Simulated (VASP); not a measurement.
Level of theory: RPBE GGA, VASP's PBE PAW potentials (set 64) (plane waves; VASP).

The input files of a VASP run:

**INCAR**
```
! general
SYSTEM  = MnAs
PREC    = Accurate
ENCUT   = 520   ! plane-wave cut-off (eV)
LREAL   = F   ! projection in real space or not
LASPH   = T

! electronic loop
EDIFF   = 1E-7
NELM    = 100
ALGO    = Normal
LMAXMIX = 4   ! l cut-off of mixed one-centre charges

! smearing
ISMEAR  = 1   ! Methfessel-Paxton
SIGMA   = 0.1   ! width (eV)

! functional
GGA     = RP   ! RPBE

! spin
ISPIN   = 2
MAGMOM  = 3.2 3.2 -0.1 -0.1

! ions
IBRION  = 2   ! conjugate gradients
NSW     = 30   ! most ionic steps
ISIF    = 4   ! ions and shape, fixed volume
EDIFFG  = -0.01   ! ionic stop

! output
LWAVE   = F
LCHARG  = F
LORBIT  = 10
```

**KPOINTS**
```
Automatic mesh
0
gamma
9 9 6
0 0 0
```

### POSCAR
```
MnAs
1
    1.8734056271    -3.2448332164     0.0000000000
    1.8734056271     3.2448332164     0.0000000000
    0.0000000000     0.0000000000     5.5827799573
Mn As
2 2
Direct
  0.0000000000   0.0000000000   0.5000000000
  0.0000000000   0.0000000000   0.0000000000
  0.3333330000   0.6666670000   0.2500000000
  0.6666670000   0.3333330000   0.7500000000
```

POTCAR, in this order: Mn_pv As (PBE.64 set). Program: vasp_std.

What VASP printed:

**OSZICAR**
```
       N       E                     dE             d eps       ncg     rms          rms(c)
DAV:   1     0.341470876815E+03    0.34147E+03   -0.19849E+04  5040   0.153E+03
DAV:   2    -0.831331694334E+01   -0.34978E+03   -0.33834E+03  4854   0.428E+02
DAV:   3    -0.287283463520E+02   -0.20415E+02   -0.19828E+02  5966   0.108E+02
DAV:   4    -0.292061357297E+02   -0.47779E+00   -0.47510E+00  5151   0.154E+01
DAV:   5    -0.292126522179E+02   -0.65165E-02   -0.65125E-02  5581   0.212E+00    0.167E+01
DAV:   6    -0.304758439401E+02   -0.12632E+01   -0.42602E+01  5059   0.649E+01    0.222E+01
DAV:   7    -0.265153282606E+02    0.39605E+01   -0.16094E+01  4905   0.451E+01    0.574E+00
DAV:   8    -0.266795000387E+02   -0.16417E+00   -0.11442E+00  4995   0.595E+00    0.348E+00
DAV:   9    -0.266852428048E+02   -0.57428E-02   -0.27342E-01  5123   0.449E+00    0.172E+00
DAV:  10    -0.266916338716E+02   -0.63911E-02   -0.38223E-02  5034   0.131E+00    0.108E+00
DAV:  11    -0.266957110362E+02   -0.40772E-02   -0.16002E-02  5463   0.111E+00    0.276E-01
DAV:  12    -0.266959080080E+02   -0.19697E-03   -0.15572E-03  5367   0.300E-01    0.821E-02
DAV:  13    -0.266958903826E+02    0.17625E-04   -0.22557E-04  5067   0.924E-02    0.586E-02
DAV:  14    -0.266959124927E+02   -0.22110E-04   -0.74199E-05  5360   0.783E-02    0.148E-02
DAV:  15    -0.266959101732E+02    0.23195E-05   -0.92810E-06  5066   0.210E-02    0.104E-02
DAV:  16    -0.266959081273E+02    0.20459E-05   -0.16897E-06  4998   0.997E-03    0.388E-03
DAV:  17    -0.266959083209E+02   -0.19363E-06   -0.50133E-07  4454   0.524E-03    0.126E-03
DAV:  18    -0.266959085060E+02   -0.18514E-06   -0.67429E-08  2457   0.205E-03    0.453E-04
DAV:  19    -0.266959086269E+02   -0.12087E-06   -0.14659E-08  2437   0.834E-04    0.254E-04
DAV:  20    -0.266959086258E+02    0.10996E-08   -0.25609E-09  2422   0.457E-04
   1 F= -.26695909E+02 E0= -.26696205E+02  d E =-.266959E+02  mag=     6.5415
```

OUTCAR:
```
------------------------ aborting loop because EDIFF is reached ----------------------------------------
  FORCE on cell =-STRESS in cart. coord.  units (eV):
  Direction    XX          YY          ZZ          XY          YZ          ZX
  --------------------------------------------------------------------------------------
  Total        0.5066783      0.5066782      0.4599443     -0.0000000      0.0000000      0.0000000
  in kB       11.9601934     11.9601896     10.8570309     -0.0000000      0.0000000      0.0000000
  external PRESSURE =      11.5924713 kB  Pullay stress =       0.0000000 kB
  volume of cell :       67.87
      direct lattice vectors                 reciprocal lattice vectors
     1.873405627 -3.244833216  0.000000000     0.266893615 -0.154091125  0.000000000
     1.873405627  3.244833216  0.000000000     0.266893615  0.154091125  0.000000000
     0.000000000  0.000000000  5.582779957     0.000000000  0.000000000  0.179122231
 POSITION                                       TOTAL-FORCE (eV/Angst)
 -----------------------------------------------------------------------------------
      0.00000      0.00000      2.79139        -0.000000      0.000000      0.000000
      0.00000      0.00000      0.00000        -0.000000      0.000000      0.000000
      1.87341      1.08161      1.39569        -0.000000     -0.000000      0.000000
      1.87341     -1.08161      4.18708         0.000000      0.000000      0.000000
 -----------------------------------------------------------------------------------
    total drift:                                0.000000      0.000000      0.000000
  FREE ENERGIE OF THE ION-ELECTRON SYSTEM (eV)
  ---------------------------------------------------
  free  energy   TOTEN  =       -26.6959086258 eV

  energy  without entropy=      -26.6967984663  energy(sigma->0) =      -26.69620524

 total charge

# of ion       s       p       d       tot
------------------------------------------
    1        0.281   6.244   5.037  11.562
    2        0.281   6.244   5.037  11.562
    3        1.225   1.514   0.048   2.787
    4        1.225   1.514   0.048   2.787
--------------------------------------------------
tot          3.012  15.514  10.170  28.697

 magnetization (x)

# of ion       s       p       d       tot
------------------------------------------
    1        0.037   0.029   3.248   3.314
    2        0.037   0.029   3.248   3.314
    3        0.012  -0.146   0.009  -0.124
    4        0.012  -0.146   0.009  -0.124
--------------------------------------------------
tot          0.098  -0.233   6.514   6.380

 reached required accuracy - stopping structural energy minimisation
```
(Selected blocks of OUTCAR.)

The compound is MnAs in the NiAs type structure. It was relaxed first.
